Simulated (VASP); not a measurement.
Calculation: PBE GGA, VASP's PBE PAW potentials (set 64) (plane waves; VASP).

Input for VASP

**POSCAR**
```
TlBr
1
    3.9900000000     0.0000000000     0.0000000000
    0.0000000000     3.9900000000     0.0000000000
    0.0000000000     0.0000000000     3.9900000000
Tl Br
1 1
Direct
  0.0000000000   0.0000000000   0.0000000000
  0.5000000000   0.5000000000   0.5000000000
```

KPOINTS:
```
Automatic mesh
0
Gamma
3 3 3
0 0 0
```

**INCAR**
```
# general
SYSTEM  = TlBr
PREC    = Accurate
ENCUT   = 300
LREAL   = .False.
LASPH   = .True.

# electronic loop
EDIFF   = 1E-6   # SCF stop (eV)
NELM    = 100
ALGO    = Normal   # blocked Davidson
LMAXMIX = 4   # l cut-off of mixed one-centre charges

# smearing
ISMEAR  = -1   # Fermi-Dirac
SIGMA   = 0.02

# functional
GGA     = PE   # PBE

# ions
ISIF    = 2

# output
LWAVE   = .False.
LCHARG  = .False.
```

POTCAR, in this order: Tl_d Br (PBE.64 set). Program: vasp_std.

Output of the run:

### OUTCAR
```
 ion  position               nearest neighbor table
   1  0.000  0.000  0.000-   2 3.46   2 3.46   2 3.46   2 3.46   2 3.46   2 3.46   2 3.46   2 3.46
  LATTYP: Found a simple cubic cell.
 ALAT       =     3.9900000000
 Subroutine PRICEL returns:
 Original cell was already a primitive cell.
 Subroutine GETGRP returns: Found 48 space group operations
The static configuration has the point symmetry O_h .
The dynamic configuration has the point symmetry O_h .
 Subroutine INISYM returns: Found 48 space group operations
 Subroutine IBZKPT returns following result:
 Found      4 irreducible k-points:

 Following reciprocal coordinates:
            Coordinates               Weight
  0.000000  0.000000  0.000000      1.000000
  0.333333  0.000000  0.000000      6.000000
  0.333333  0.333333  0.000000     12.000000
  0.333333  0.333333  0.333333      8.000000
   k-points           NKPTS =      4   k-points in BZ     NKDIM =      4   number of bands    NBANDS=     14
   number of dos      NEDOS =    301   number of ions     NIONS =      2
   total plane-waves  NPLWV =  13824
   dimension x,y,z NGX =    24 NGY =   24 NGZ =   24
   dimension x,y,z NGXF=    48 NGYF=   48 NGZF=   48
   ions per type =               1   1
   PREC   = accura    normal or accurate (medium, high low for compatibility)
   ISTART =      0    job   : 0-new  1-cont  2-samecut
   ICHARG =      2    charge: 1-file 2-atom 10-const
   ISPIN  =      1    spin polarized calculation?
   LNONCOLLINEAR =      F non collinear calculations
   LSORBIT =      F    spin-orbit coupling
   INIWAV =      1    electr: 0-lowe 1-rand  2-diag
   ENCUT  =  300.0 eV  22.05 Ry    4.70 a.u.   5.63  5.63  5.63*2*pi/ulx,y,z
   NELM   =    100;   NELMIN=  2; NELMDL= -5     # of ELM steps
   EDIFF  = 0.1E-05   stopping-criterion for ELM
   LREAL  =      F    real-space projection
   NLSPLINE    = F    spline interpolate recip. space projectors
   LMAXMIX     =    4 max onsite mixed and CHGCAR
   VOSKOWN=      0    Vosko Wilk Nusair interpolation
   EDIFFG = 0.1E-04   stopping-criterion for IOM
...
```

File OSZICAR:
```
       N       E                     dE             d eps       ncg     rms          rms(c)
DAV:   1     0.807758939431E+02    0.80776E+02   -0.72389E+03   112   0.776E+02
DAV:   2    -0.257573978921E+01   -0.83352E+02   -0.82084E+02   136   0.206E+02
DAV:   3    -0.578565212326E+01   -0.32099E+01   -0.32071E+01   112   0.369E+01
DAV:   4    -0.580425598063E+01   -0.18604E-01   -0.18603E-01   136   0.353E+00
DAV:   5    -0.580442763962E+01   -0.17166E-03   -0.17166E-03   130   0.326E-01    0.286E+00
DAV:   6    -0.555382794948E+01    0.25060E+00   -0.47578E-01   118   0.361E+00    0.168E+00
DAV:   7    -0.552835832677E+01    0.25470E-01   -0.15319E-01   112   0.183E+00    0.889E-01
DAV:   8    -0.552943169803E+01   -0.10734E-02   -0.20358E-02   124   0.102E+00    0.166E-01
DAV:   9    -0.552909378772E+01    0.33791E-03   -0.16902E-03   130   0.237E-01    0.780E-02
DAV:  10    -0.552924043266E+01   -0.14664E-03   -0.39965E-04   124   0.111E-01    0.226E-02
DAV:  11    -0.552923797327E+01    0.24594E-05   -0.47360E-05   118   0.477E-02    0.658E-03
DAV:  12    -0.552923863273E+01   -0.65946E-06   -0.33592E-06   122   0.109E-02
   1 F= -.55292386E+01 E0= -.55292386E+01  d E =-.180258E-11
```

File OUTCAR:
```
------------------------ aborting loop because EDIFF is reached ----------------------------------------
  FORCE on cell =-STRESS in cart. coord.  units (eV):
  Direction    XX          YY          ZZ          XY          YZ          ZX
  --------------------------------------------------------------------------------------
  Total        0.2576666      0.2576666      0.2576666      0.0000000      0.0000000      0.0000000
  in kB        6.4990512      6.4990512      6.4990512      0.0000000      0.0000000      0.0000000
  external PRESSURE =       6.4990512 kB  Pullay stress =       0.0000000 kB
  volume of cell :       63.52
      direct lattice vectors                 reciprocal lattice vectors
     3.990000000  0.000000000  0.000000000     0.250626566  0.000000000  0.000000000
     0.000000000  3.990000000  0.000000000     0.000000000  0.250626566  0.000000000
     0.000000000  0.000000000  3.990000000     0.000000000  0.000000000  0.250626566
  FREE ENERGIE OF THE ION-ELECTRON SYSTEM (eV)
  ---------------------------------------------------
  free  energy   TOTEN  =        -5.5292386327 eV

  energy  without entropy=       -5.5292386327  energy(sigma->0) =       -5.52923863
```
(Selected blocks of OUTCAR.)

**OUTCAR**
```
 val. band max:        1.7232268631   @ k =   0.3333   0.0000   0.0000

 cond. band min:       5.3506402065   @ k =   0.3333   0.0000   0.0000


 Fermi energy:         2.2352264852

 k-point     1 :       0.0000    0.0000    0.0000
  band No.  band energies     occupation
      1     -11.3866      2.00000
      2      -7.7793      2.00000
      3      -7.7793      2.00000
      4      -7.6059      2.00000
      5      -7.6059      2.00000
      6      -7.6059      2.00000
      7      -2.3377      2.00000
      8       1.0343      2.00000
      9       1.0343      2.00000
     10       1.0343      2.00000
     11       9.3424      0.00000
     12       9.3424      0.00000
     13       9.4991      0.00000
     14       9.4991      0.00000

 k-point     2 :       0.3333    0.0000    0.0000
  band No.  band energies     occupation
      1     -11.2163      2.00000
      2      -7.7720      2.00000
      3      -7.6842      2.00000
      4      -7.6504      2.00000
      5      -7.6504      2.00000
      6      -7.6020      2.00000
      7      -2.9868      2.00000
      8       1.3927      2.00000
      9       1.3927      2.00000
     10       1.7232      2.00000
     11       5.3506      0.00000
     12       8.4177      0.00000
     13       8.4177      0.00000
     14       9.9760      0.00000

 k-point     3 :       0.3333    0.3333    0.0000
  band No.  band energies     occupation
      1     -11.1095      2.00000
      2      -7.7247      2.00000
      3      -7.6424      2.00000
      4      -7.6381      2.00000
      5      -7.6342      2.00000
      6      -7.6165      2.00000
      7      -2.4435      2.00000
      8      -0.2176      2.00000
      9       1.2690      2.00000
     10       1.5388      2.00000
     11       6.0118      0.00000
     12       7.4293      0.00000
     13       8.9172      0.00000
     14      11.0429      0.00000

 k-point     4 :       0.3333    0.3333    0.3333
  band No.  band energies     occupation
...
```

At this cut-off the stress carries a Pulay error, which pulls relaxed volumes low.  Unless said otherwise, spin-orbit coupling is left out, though it shifts the bands of the heavy elements here.

The structure is a typed TlBr crystal (Pm-3m). The cell was not relaxed at this level. The k-mesh is coarse (spacing up to 0.52 per Å, 2π included), so the numbers may not be converged in it. The run is one of a series of settings (KPOINTS 3×3×3 Γ-centred mesh against the base run), some of them coarse on purpose.
